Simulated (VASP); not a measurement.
Computed with PBE GGA + U (Dudarev), VASP's PBE PAW potentials (set 64) (plane waves; VASP).

VASP input:

KPOINTS:
```
Automatic mesh
0
Gamma
8 8 5
0 0 0
```

File POSCAR:
```
MnSb
4.130
  0.5000000000  -0.8660254237   0.0000000000
  0.5000000000   0.8660254237   0.0000000000
  0.0000000000   0.0000000000   1.4019370460
Mn Sb
2 2
Cartesian
  0.0000000000   0.0000000000   0.7009685230
  0.0000000000   0.0000000000   0.0000000000
  0.5000000000   0.2886757186   0.3504842615
  0.5000000000  -0.2886757186   1.0514527845
```

INCAR:
```
ALGO = Normal
EDIFF = 1E-6
ENCUT = 400
GGA = PE
ISIF = 2
ISMEAR = 1
ISPIN = 2
LASPH = .TRUE.
LCHARG = .FALSE.
LDAU = .TRUE.
LDAUJ = 0 0
LDAUL = 2 -1
LDAUPRINT = 1
LDAUTYPE = 2
LDAUU = 2.0 0
LMAXMIX = 4
LORBIT = 10
LREAL = .FALSE.
LWAVE = .FALSE.
MAGMOM = 2*3.6 2*0.0
NELM = 100
PREC = Accurate
SIGMA = 0.1
SYSTEM = MnSb
```

POTCAR, in this order: Mn_pv Sb (PBE.64 set). Program: vasp_std.

The moments were started parallel, and other spin orders were not tried in this run. Unless said otherwise, spin-orbit coupling is left out, though it shifts the bands of the heavy elements here.

Task: What does the run give for the energy per atom (σ→0), cell moment, pressure, band gap (on the k-mesh)?

Result: 
```json
{
  "energy per atom (σ→0)": "-5.993 eV/atom",
  "cell_moment": "7.55 μB",
  "band gap (on the k-mesh)": "none (metal, semimetal or under 0.01 eV)",
  "pressure": "3.13 GPa"
}
```

**OSZICAR**
```
...
DAV:  10    -0.239628143330E+02   -0.21159E-01   -0.21917E-02  3474   0.136E+00    0.110E+00
DAV:  11    -0.239701581795E+02   -0.73438E-02   -0.10117E-02  3746   0.853E-01    0.399E-01
DAV:  12    -0.239707100330E+02   -0.55185E-03   -0.12801E-03  3322   0.225E-01    0.161E-01
DAV:  13    -0.239708407497E+02   -0.13072E-03   -0.18763E-04  3294   0.833E-02    0.621E-02
DAV:  14    -0.239708574229E+02   -0.16673E-04   -0.22181E-05  3382   0.403E-02    0.290E-02
DAV:  15    -0.239708612322E+02   -0.38093E-05   -0.47983E-06  3170   0.154E-02    0.127E-02
DAV:  16    -0.239708619091E+02   -0.67690E-06   -0.13779E-06  1774   0.105E-02
   1 F= -.23970862E+02 E0= -.23970730E+02  d E =-.394466E-03  mag=     7.5476
```

The compound is MnSb in the NiAs type structure. The cell was not relaxed at this level. The run is one of a series of settings (LDAU = .TRUE., LDAUJ = 0 0, LDAUL = 2 -1, LDAUTYPE = 2, LDAUU = 2.0 0 against the base run), some of them coarse on purpose.
